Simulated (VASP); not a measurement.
Consider the following.

```
Li2O
1.0
    0.00000     2.31000     2.31000
    2.31000     0.00000     2.31000
    2.31000     2.31000     0.00000
Li O
2 1
Cartesian
  1.27500   1.20500   1.15500
  3.46500   3.46500   3.46500
  0.00000   0.00000   0.00000
```

Level of theory: PBE GGA, VASP's PBE PAW potentials (set 64) (plane waves; VASP 6.6.1). Settings: 520 eV cut-off, 8×8×8 Γ-centred mesh, Gaussian smearing of 0.050 eV, potentials Li_sv O.

The ions, cell shape and volume are relaxed. Predict the relaxed structure.

```
Li2O
1.0
   -0.00014     2.31286     2.31292
    2.31271    -0.00036     2.31314
    2.31315     2.31352    -0.00080
Li O
2 1
Cartesian
  1.19625   1.17308   1.15642
  3.50940   3.48624   3.46883
  0.04008   2.32965   2.31289
```
Space group Fm-3m (225), at a tolerance of 0.03 Å.

How do energy and volume change from the first to the last step?

The energy (σ→0) changes by -13.8 meV/atom and the volume by +0.4 %, in 9 ionic steps.

The compound is Li2O in the antifluorite structure. In the starting cell atoms are displaced from their ideal sites. This run relaxes it.
